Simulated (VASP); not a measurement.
```xyz
2
Lattice="1.7112 -2.9523 0.0000 1.7112 2.9523 0.0000 0.0000 0.0000 5.4419" Properties=species:S:1:pos:R:3 pbc="T T T"
Tl     1.7112     0.9841     1.3605
Tl     1.8093    -0.9841     4.0814
```

The base run (VASP): PBE GGA, plane waves, VASP's PBE PAW potentials (set 64). Numerical set-up: 400 eV cut-off, 11×11×6 Γ-centred mesh, first-order Methfessel-Paxton smearing of 0.10 eV, potentials Tl_d.

One setting is varied; ΔE counts from the base run. The base run took about 60 core-seconds. The timings are rough (shared machines, no repeats); factors under 2 mean little.

Pressures at a finite cut-off, here 400 eV, hold a Pulay part, which wasn't tested here.

```json
[
 {"setting": "ISYM = 1", "cost over the base run": "within a factor of 2", "electronic steps": "11", "ΔE (meV/atom)": "0.0", "pressure (GPa)": "4.93"},
 {"setting": "SYMPREC = 1E-3", "cost over the base run": "within a factor of 2", "electronic steps": "11", "ΔE (meV/atom)": "0.0", "pressure (GPa)": "4.93"},
 {"setting": "base run", "cost over the base run": "reference", "electronic steps": "11", "ΔE (meV/atom)": "0.0", "pressure (GPa)": "4.93"},
 {"setting": "ISYM = 0", "cost over the base run": "within a factor of 2", "electronic steps": "11", "ΔE (meV/atom)": "0.0", "pressure (GPa)": "4.93"},
 {"setting": "ISYM = -1", "cost over the base run": "?", "electronic steps": "11", "ΔE (meV/atom)": "0.0", "pressure (GPa)": "4.93"}
]
```

Problem. Complete the blanks.

Solution. 
- ISYM = -1, cost over the base run: about 3 times

Left out are runs that failed, have no time on record or changed the cell.

The compound is Tl in the hcp structure. The cell was not relaxed at this level, it is distorted from the ideal structure.
